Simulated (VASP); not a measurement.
```
MnSb
1.0
    0.00000     3.09665     3.09665
    3.09665     0.00000     3.09665
    3.09665     3.09665     0.00000
Mn Sb
1 1
Direct
  0.00000   0.00000   0.00000
  0.25000   0.25000   0.25000
```
Starting moments (μB, in the order of the record's atoms Mn Sb): 4.1 -0.3.

Computed with r2SCAN meta-GGA, VASP's PBE PAW potentials (set 64) (plane waves; VASP). Settings: 400 eV cut-off, 11×11×11 Γ-centred mesh, tetrahedra with Blöchl corrections, potentials Mn_pv Sb.

Problem. Give the spin-up energies of bands 5 to 14 at the high-symmetry points, in eV from the Fermi level.

Solution. 
| band | Γ | X | U | L | W |
|---|---|---|---|---|---|
| 5 | -4.01 | -4.57 | -4.28 | -4.09 | -4.10 |
| 6 | -4.01 | -3.54 | -3.67 | -3.91 | -3.84 |
| 7 | -4.01 | -3.54 | -3.53 | -3.91 | -3.62 |
| 8 | -3.50 | -3.43 | -3.44 | -3.43 | -3.42 |
| 9 | -3.50 | -3.18 | -3.20 | -3.43 | -3.04 |
| 10 | 2.41 | -2.79 | -2.89 | -3.12 | -2.83 |
| 11 | 2.41 | -0.81 | -1.77 | 1.02 | -1.61 |
| 12 | 2.41 | -0.81 | -0.27 | 1.02 | -1.21 |
| 13 | 3.60 | 3.23 | 3.90 | 3.86 | 5.92 |
| 14 | 5.49 | 3.96 | 6.31 | 6.12 | 6.91 |

Problem. Give the spin-down energies of bands 5 to 14 at the high-symmetry points, in eV from the Fermi level.

Solution. 
| band | Γ | X | U | L | W |
|---|---|---|---|---|---|
| 5 | -1.27 | -3.70 | -3.29 | -3.84 | -3.00 |
| 6 | -1.27 | -1.50 | -2.49 | -1.22 | -2.67 |
| 7 | -1.27 | -1.50 | -1.38 | -1.22 | -1.75 |
| 8 | 1.72 | 0.79 | 0.92 | 1.48 | 0.86 |
| 9 | 1.72 | 1.56 | 1.61 | 1.74 | 1.40 |
| 10 | 4.36 | 1.89 | 1.66 | 1.74 | 1.90 |
| 11 | 4.36 | 1.89 | 2.20 | 2.98 | 2.00 |
| 12 | 4.36 | 1.98 | 2.41 | 2.98 | 2.59 |
| 13 | 4.60 | 4.90 | 5.35 | 5.10 | 6.79 |
| 14 | 6.41 | 5.54 | 7.25 | 7.20 | 7.93 |

It has no gap at this level: it comes out as a metal or semimetal.

The structure was generated: MnSb was put into the zinc blende type (F-43m), which need not be its known phase. It was relaxed first, which changed the volume by -10 %.
